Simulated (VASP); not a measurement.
# Vacuum and the quasiparticle gap of a sheet of GaS, part 2 of 5

Wanted: the quasiparticle gap of a sheet of GaS, and how far the repeats disturb it.

VASP 6.6.1, plane waves and PAW; the level of theory is named at each step.

So far. Step 2 (Relaxation): At PBE, with these data sets, the largest force is down to 0.0081 eV/Å. The lattice constant was typed and isn't relaxed: the sheet is compressed, by 5.0 N/m.

## 3. Ground state

This step: PBE; plane waves and PAW (Ga_d_GW, S_GW) (VASP 6.6.1).

The orbitals come from a self-consistent PBE run with a tight EDIFF and a narrow smearing. KPOINTS_OPT adds the bands along a path, which shows whether the mesh holds the band edges.

INCAR reads:

```
SYSTEM = GaS
PREC = Accurate
ENCUT = 430
EDIFF = 1E-08
NELM = 100
ISMEAR = 0
SIGMA = 0.01
LREAL = .FALSE.
ALGO = Normal
GGA = PE
NBANDS = 25
LORBIT = 11
LWAVE = .TRUE.
LCHARG = .FALSE.
KPAR = 8
```

POSCAR reads:

```
GaS
1.0
    3.4771060000      0.0000000000      0.0000000000
   -1.7385530000      3.0112621277      0.0000000000
    0.0000000000      0.0000000000     12.0000000000
Ga S
2 2
Direct
    0.3333333333      0.6666666667      0.6026872956
    0.3333333333      0.6666666667      0.3973127043
    0.6666666667      0.3333333333      0.6988557852
    0.6666666667      0.3333333333      0.3011442148
```

KPOINTS reads:

```
Automatic mesh
0
Gamma
9 9 1
0 0 0
```

KPOINTS_OPT reads:

```
Line mode
12
Line-mode
Reciprocal
  0.00000000   0.00000000   0.00000000 GAMMA
  0.50000000   0.00000000   0.00000000 M

  0.50000000   0.00000000   0.00000000 M
  0.33333333   0.33333333   0.00000000 K

  0.33333333   0.33333333   0.00000000 K
  0.00000000   0.00000000   0.00000000 GAMMA

  0.00000000   0.00000000   0.00000000 GAMMA
  0.00000000   0.00000000   0.50000000 A

  0.00000000   0.00000000   0.50000000 A
  0.50000000   0.00000000   0.50000000 L

  0.50000000   0.00000000   0.50000000 L
  0.33333333   0.33333333   0.50000000 H

  0.33333333   0.33333333   0.50000000 H
  0.00000000   0.00000000   0.50000000 A

  0.50000000   0.00000000   0.50000000 L
  0.50000000   0.00000000   0.00000000 M

  0.33333333   0.33333333   0.00000000 K
  0.33333333   0.33333333   0.50000000 H
```

PAW data sets: Ga_d_GW and S_GW (PBE family, release 64).

The run is started by

```console
> mpirun -np 8 vasp_std
```

Output:

```text
[banner, memory and clock lines left out]
running    8 mpi-ranks, on    1 nodes
 distrk:  each k-point on    1 cores,    8 groups
 distr:  one band on    1 cores,    1 groups

 POSCAR found type information on POSCAR GaS
 POSCAR found :  2 types and       4 ions
 [... a notice as in an earlier step ...]

 LDA part: xc-table for (Slater+PW92), standard interpolation
 POSCAR, INCAR and KPOINTS ok, starting setup
 FFT: planning ... GRIDC
 FFT: planning ... GRID_SOFT
 FFT: planning ... GRID
 WAVECAR not read
 entering main loop
       N       E                     dE             d eps       ncg     rms          rms(c)
DAV:   1     0.355949454245E+03    0.35595E+03   -0.17440E+04   608   0.148E+03
DAV:   2     0.225067332809E+02   -0.33344E+03   -0.32607E+03   697   0.404E+02
DAV:   3    -0.148033829458E+02   -0.37310E+02   -0.37018E+02   790   0.166E+02
DAV:   4    -0.169567659296E+02   -0.21534E+01   -0.21509E+01  1088   0.409E+01
DAV:   5    -0.170039437791E+02   -0.47178E-01   -0.47171E-01   935   0.501E+00    0.690E+00
DAV:   6    -0.165210463622E+02    0.48290E+00   -0.11475E+00   919   0.215E+01    0.392E+00
DAV:   7    -0.164784439096E+02    0.42602E-01   -0.45682E-01   760   0.417E+00    0.129E+00
DAV:   8    -0.164761090910E+02    0.23348E-02   -0.41986E-02   912   0.219E+00    0.210E-01
DAV:   9    -0.164755776343E+02    0.53146E-03   -0.11170E-02  1048   0.153E+00    0.788E-02
DAV:  10    -0.164755669601E+02    0.10674E-04   -0.16468E-03   879   0.655E-01    0.338E-02
DAV:  11    -0.164755957300E+02   -0.28770E-04   -0.48493E-04   850   0.405E-01    0.211E-02
DAV:  12    -0.164755814197E+02    0.14310E-04   -0.22179E-04   688   0.195E-01    0.117E-02
DAV:  13    -0.164755849744E+02   -0.35547E-05   -0.37695E-05   952   0.623E-02    0.980E-03
DAV:  14    -0.164755895702E+02   -0.45958E-05   -0.21073E-05   812   0.801E-02    0.324E-03
DAV:  15    -0.164755897465E+02   -0.17630E-06   -0.13820E-06   963   0.133E-02    0.191E-03
DAV:  16    -0.164755896011E+02    0.14538E-06   -0.75401E-07   846   0.113E-02    0.580E-04
DAV:  17    -0.164755896742E+02   -0.73082E-07   -0.11512E-07  1056   0.259E-03    0.191E-04
DAV:  18    -0.164755896837E+02   -0.95642E-08   -0.57167E-09   528   0.537E-04
   1 F= -.16475590E+02 E0= -.16475590E+02  d E =-.136407E-35
 Start KPOINTS_OPT (optional k-point list driver)
k-point batch [1-12\108]
       N       E                     dE             ncg
DAV:   1     0.887316062735E+02   -0.69009E+04      608
DAV:   2    -0.386713241273E+04   -0.39559E+04      711
DAV:   3    -0.430866453844E+04   -0.44153E+03      773
DAV:   4    -0.433304087865E+04   -0.24376E+02      944
DAV:   5    -0.433398532827E+04   -0.94445E+00     1048
DAV:   6    -0.433402210255E+04   -0.36774E-01     1061
DAV:   7    -0.433402335210E+04   -0.12495E-02     1008
DAV:   8    -0.433402344518E+04   -0.93083E-04     1059
DAV:   9    -0.433402344997E+04   -0.47847E-05     1024
DAV:  10    -0.433402345039E+04   -0.42492E-06      830
DAV:  11    -0.433402345043E+04   -0.40393E-07      624
DAV:  12    -0.433402345044E+04   -0.45320E-08      598
[...]
k-point batch [97-108\108]
       N       E                     dE             ncg
DAV:   1    -0.127141448783E+03   -0.16019E+05      624
DAV:   2    -0.403110578081E+04   -0.39040E+04      694
DAV:   3    -0.443575835710E+04   -0.40465E+03      781
DAV:   4    -0.445926770050E+04   -0.23509E+02     1048
DAV:   5    -0.445988235759E+04   -0.61466E+00     1000
DAV:   6    -0.445990157142E+04   -0.19214E-01     1072
DAV:   7    -0.445990222471E+04   -0.65330E-03     1048
DAV:   8    -0.445990227948E+04   -0.54767E-04     1048
DAV:   9    -0.445990228626E+04   -0.67817E-05     1056
DAV:  10    -0.445990228638E+04   -0.11460E-06      808
DAV:  11    -0.445990228638E+04   -0.67994E-08      656
 writing wavefunctions
```

It took 22 s on 8 MPI ranks of Intel Xeon Platinum 8559C (Emerald Rapids), shared host; peak memory 2 GiB.

From OUTCAR (step 3):

```text
The static configuration has the point symmetry D_3h.

 Found     12 irreducible k-points:

   k-points           NKPTS =     12   k-points in BZ     NKDIM =     12   number of bands    NBANDS=     25

   dimension x,y,z NGX =    24 NGY =   24 NGZ =   84
   dimension x,y,z NGXF=    48 NGYF=   48 NGZF=  168

   ENCUT  =  430.0 eV  31.60 Ry    5.62 a.u.   5.88  5.88 20.29*2*pi/ulx,y,z

   NELECT =      38.0000    total number of electrons

 E-fermi :  -0.0049

 k-point     1 :       0.0000    0.0000    0.0000
  band No.  band energies     occupation
    ...
     15      -0.3259      2.00000
     16      -0.3259      2.00000
     17      -0.2537      2.00000
     18      -0.2461      2.00000
     19      -0.2461      2.00000
     20       3.2872      0.00000
     21       4.4576      0.00000
     22       5.7127      0.00000
     23       6.0359      0.00000
     24       6.0359      0.00000
    ...

 k-point     2 :       0.1111   -0.0000    0.0000
  band No.  band energies     occupation
    ...
     15      -1.2211      2.00000
     16      -1.1042      2.00000
     17      -0.5391      2.00000
     18      -0.4385      2.00000
     19      -0.1542      2.00000
     20       3.8321      0.00000
     21       4.8827      0.00000
     22       5.5264      0.00000
     23       6.0360      0.00000
     24       6.2471      0.00000
    ...

  Total        3.3500387      3.3500387      0.0141388      0.0000000      0.0000000      0.0000000
  in kB       42.7181726     42.7181726      0.1802922      0.0000000      0.0000000      0.0000000
  external PRESSURE =      28.5388791 kB  Pullay stress =       0.0000000 kB

  energy-cutoff  :      430.00
  volume of cell :      125.65
      direct lattice vectors                 reciprocal lattice vectors
     3.477106000  0.000000000  0.000000000     0.287595489  0.166043333  0.000000000
    -1.738553000  3.011262128  0.000000000     0.000000000  0.332086666  0.000000000
     0.000000000  0.000000000 12.000000000     0.000000000  0.000000000  0.083333333

 POSITION                                       TOTAL-FORCE (eV/Angst)
 -----------------------------------------------------------------------------------
     -0.00000      2.00751      7.23225        -0.000000     -0.000000     -0.007029
     -0.00000      2.00751      4.76775        -0.000000     -0.000000      0.007029
      1.73855      1.00375      8.38627         0.000000      0.000000      0.037481
      1.73855      1.00375      3.61373         0.000000      0.000000     -0.037481
 -----------------------------------------------------------------------------------
    total drift:                                0.000015     -0.000009      0.000001

  FREE ENERGIE OF THE ION-ELECTRON SYSTEM (eV)
  ---------------------------------------------------
  free  energy   TOTEN  =       -16.4755896837 eV

  energy  without entropy=      -16.4755896837  energy(sigma->0) =      -16.47558968

 total charge
# of ion       s       p       d       tot
------------------------------------------
    1        0.868   0.793   9.977  11.637
    2        0.868   0.793   9.977  11.637
    3        1.339   2.351   0.036   3.727
    4        1.339   2.351   0.036   3.727
--------------------------------------------------
tot          4.413   6.289  20.026  30.728

[... 2 parts as in an earlier step ...]

[... 7 further parts left out ...]
```

This step gave:

```yaml
free_energy_toten: -16.48 eV
fermi_energy: -0.0049 eV
least_gap_on_mesh_and_path: 2.738 eV
least_direct_gap_on_mesh_and_path: 3.346 eV
```

The highest empty bands on the path are converged less tightly, to about 0.1 eV. Electronic bands along the path, in eV, zero at the valence-band top; v1 is the highest filled band, c1 the lowest empty one:

```tsv
point	v4	v3	v2	v1	c1	c2	c3	c4
Γ	-0.25	-0.18	-0.17	-0.17	3.36	4.53	5.79	6.11
0.45 of the way	-2.19	-0.95	-0.81	-0.03	3.84	4.18	5.85	6.06
M	-1.77	-1.67	-1.47	-1.12	2.80	3.10	4.75	5.02
0.55 of the way	-2.82	-2.29	-1.55	-1.07	3.07	3.74	5.22	5.86
K	-3.60	-2.04	-1.45	-1.19	2.74	4.06	5.02	5.68
0.45 of the way	-2.10	-2.09	-1.82	-0.12	3.96	4.37	5.19	6.40
Γ	-0.25	-0.18	-0.17	-0.17	3.36	4.53	5.79	6.11
0.45 of the way	-0.25	-0.17	-0.17	-0.17	3.33	4.54	5.76	6.11
A	-0.25	-0.17	-0.17	-0.16	3.30	4.54	5.72	6.11
0.55 of the way	-2.26	-1.15	-0.99	-0.08	3.44	4.00	5.57	5.98
L	-1.77	-1.67	-1.47	-1.12	2.80	3.09	4.74	5.03
0.45 of the way	-2.54	-2.27	-1.58	-1.08	3.10	3.62	5.40	5.64
H	-3.60	-2.04	-1.45	-1.19	2.74	4.06	5.03	5.67
0.45 of the way	-2.10	-2.09	-1.82	-0.12	3.97	4.37	5.26	6.36
A	-0.25	-0.17	-0.17	-0.16	3.30	4.54	5.72	6.11
jump to L	-1.77	-1.67	-1.47	-1.12	2.80	3.09	4.74	5.03
0.45 of the way	-1.77	-1.67	-1.47	-1.12	2.80	3.10	4.74	5.02
M	-1.77	-1.67	-1.47	-1.12	2.80	3.10	4.75	5.02
jump to K	-3.60	-2.04	-1.45	-1.19	2.74	4.06	5.02	5.68
0.55 of the way	-3.60	-2.04	-1.45	-1.19	2.74	4.06	5.03	5.68
H	-3.60	-2.04	-1.45	-1.19	2.74	4.06	5.03	5.67
```

The cell has a gap of 2.74 eV on mesh and path; the in-plane stress times the cell height is +5.1 N/m (compression positive), so the typed lattice constant isn't this level's equilibrium. Spin-orbit coupling is left out, which can shift or reorder these edges.

## 4. Empty bands, box 12 Å

The next step needs empty bands that the ground-state run didn't converge, so the Hamiltonian is diagonalised exactly for NBANDS bands, in a single step. LOPTICS writes the k-derivatives of the orbitals (WAVEDER), which give the long-wavelength limit of the screening.

INCAR reads:

```
SYSTEM = GaS
PREC = Accurate
ENCUT = 430
ISMEAR = 0
SIGMA = 0.01
LREAL = .FALSE.
GGA = PE
NBANDS = 248
ALGO = Exact
NELM = 1
LWAVE = .TRUE.
LCHARG = .FALSE.
LOPTICS = .TRUE.
NEDOS = 1000
CSHIFT = 0.1
```

POSCAR is that of step 3.

KPOINTS is that of step 3.

The run is started by

```console
> mpirun -np 8 vasp_std
```

Output:

```text
[banner, memory and clock lines left out]
running    8 mpi-ranks, on    1 nodes
 distrk:  each k-point on    8 cores,    1 groups
 distr:  one band on    1 cores,    8 groups

 POSCAR found type information on POSCAR GaS
 POSCAR found :  2 types and       4 ions
 [... a notice as in an earlier step ...]

 LDA part: xc-table for (Slater+PW92), standard interpolation
 found WAVECAR, reading the header
  number of bands has changed, file:    25 present:   248
  trying to continue reading WAVECAR, but it might fail
 POSCAR, INCAR and KPOINTS ok, starting setup
 FFT: planning ... GRIDC
 FFT: planning ... GRID_SOFT
 FFT: planning ... GRID
 reading WAVECAR
 random initialization beyond band           25
 the WAVECAR file was read successfully
 initial charge from wavefunction
 entering main loop
       N       E                     dE             d eps       ncg     rms          rms(c)
DIA:   1    -0.164755896722E+02   -0.16476E+02    0.00000E+00     0   0.000E+00
   1 F= -.16475590E+02 E0= -.16475590E+02  d E =-.162955E-44
 writing wavefunctions
 optical routines
 imaginary and real dielectric function
 recalculating local potential from charge density
 direction            1
 direction            2
 direction            3
```

Wall time 39 s (8 MPI ranks); peak memory 3 GiB; 4.9 min of CPU time.

From OUTCAR (step 4):

```text
The static configuration has the point symmetry D_3h.

 Found     12 irreducible k-points:

   k-points           NKPTS =     12   k-points in BZ     NKDIM =     12   number of bands    NBANDS=    248

   NELECT =      38.0000    total number of electrons

 E-fermi :   0.0063

 k-point     2 :       0.1111   -0.0000    0.0000
  band No.  band energies     occupation
    ...
     15      -1.2211      2.00000
     16      -1.1042      2.00000
     17      -0.5391      2.00000
     18      -0.4385      2.00000
     19      -0.1543      2.00000
     20       3.8321      0.00000
     21       4.8827      0.00000
     22       5.5264      0.00000
     23       6.0360      0.00000
     24       6.2471      0.00000
    ...

 k-point     3 :       0.2222    0.0000    0.0000
  band No.  band energies     occupation
    ...
     15      -2.7025      2.00000
     16      -2.2440      2.00000
     17      -1.0069      2.00000
     18      -0.8659      2.00000
     19      -0.1002      2.00000
     20       3.8137      0.00000
     21       4.1188      0.00000
     22       5.7982      0.00000
     23       5.9903      0.00000
     24       6.5020      0.00000
    ...

  Total        3.3474776      3.3474776      0.0116694      0.0000000      0.0000000      0.0000000
  in kB       42.6855148     42.6855148      0.1488033      0.0000000      0.0000000      0.0000000
  external PRESSURE =      28.5066110 kB  Pullay stress =       0.0000000 kB

 POSITION                                       TOTAL-FORCE (eV/Angst)
 -----------------------------------------------------------------------------------
     -0.00000      2.00751      7.23225        -0.000000     -0.000000     -0.007025
     -0.00000      2.00751      4.76775         0.000000      0.000000      0.007025
      1.73855      1.00375      8.38627         0.000000     -0.000000      0.037495
      1.73855      1.00375      3.61373         0.000000     -0.000000     -0.037495
 -----------------------------------------------------------------------------------
    total drift:                                0.000015     -0.000009      0.000001

  FREE ENERGIE OF THE ION-ELECTRON SYSTEM (eV)
  ---------------------------------------------------
  free  energy   TOTEN  =       -16.4755896722 eV

  energy  without entropy=      -16.4755896722  energy(sigma->0) =      -16.47558967

 plasma frequency squared (from intraband transitions) (eV^2)
  --------------------------------------------------------------------------------------
       0.000       0.000      -0.000
      -0.000       0.000      -0.000
      -0.000      -0.000       0.000

[... 9 parts as in an earlier step ...]

[... 3 further parts left out ...]
```

The gap is read on the k-mesh alone, so it is an upper bound where the band edges lie off the mesh.

Numbers from this step:

```yaml
gap_on_the_k_mesh: 2.752 eV
least_direct_gap_on_the_k_mesh: 3.346 eV
```

WAVECAR now holds 248 bands for 38 electrons.

(Part 2 of 5 ends here.)

[Lines on the potential files, build, host, timing and source positions are cut from VASP's logs without a mark.]

[Logs are printed without paths, hosts, clocks, repeated set-up lines and the standing remarks that a program may print on its own settings, such as how far it seeks lower states.]

[Hosts, paths, dates, database ids (printed as entryN), source tags and the programs' standing remarks are cut or masked in the printed files.]

[Pressures printed for these runs are not shown converged in the cutoff: they can be off by several GPa and have the wrong sign.]

[In band tables of VASP the shares of atoms and orbitals are scaled to a sum of 1 inside the atoms' spheres.]
